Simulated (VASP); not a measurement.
The run uses LDA (Ceperley-Alder, Perdew-Zunger), VASP's LDA PAW potentials (set 64) (plane waves; VASP).

The input files of a VASP run:

File POSCAR:
```
SbW
1
    2.5435400000    -6.7213950000     0.0000000000
    2.5435400000     6.7213950000     0.0000000000
    0.0000000000     0.0000000000     5.0126070000
Sb W
2 2
Direct
  0.5640000000   0.4360000000   0.2500000000
  0.4360000000   0.5640000000   0.7500000000
  0.8547500000   0.1452500000   0.2500000000
  0.1452500000   0.8547500000   0.7500000000
```

File KPOINTS:
```
Automatic
0
gamma
3 3 3
0 0 0
```

### INCAR
```
! general
SYSTEM  = SbW
PREC    = Accurate
ENCUT   = 300
LREAL   = .False.   ! projection in real space or not
LASPH   = .True.

! electronic loop
EDIFF   = 1E-6
NELM    = 100   ! most electronic steps
ALGO    = Normal
LMAXMIX = 6   ! l cut-off of mixed one-centre charges

! smearing
ISMEAR  = -1
SIGMA   = 0.1

! ions
ISIF    = 2   ! forces and stress, cell fixed

! output
LWAVE   = .False.
LCHARG  = .False.
```

POTCAR, in this order: Sb W_sv (LDA.64 set). Program: vasp_std.

### Question
What will the output report for the number of irreducible k-points (NKPTS), largest plane-wave count, number of space-group operations, FFT grid (NGX, NGY, NGZ)?

### Answer

The number of irreducible k-points (NKPTS) comes out as 8. The largest plane-wave count is 2035. The number of space-group operations is 8 and the FFT grid (NGX, NGY, NGZ) is 42 × 42 × 28.

The structure was generated: SbW was put into an ordered model structure, which need not be its known phase. The cell was not relaxed at this level. The k-mesh is coarse (spacing up to 0.44 per Å, 2π included), so energies and forces from this run may not be converged in it. The run is one of a series of settings (GGA removed, POTCAR Sb W_sv (LDA.64 set) against the base run), some of them coarse on purpose. VASP warned that the highest band is occupied, so more bands are needed.
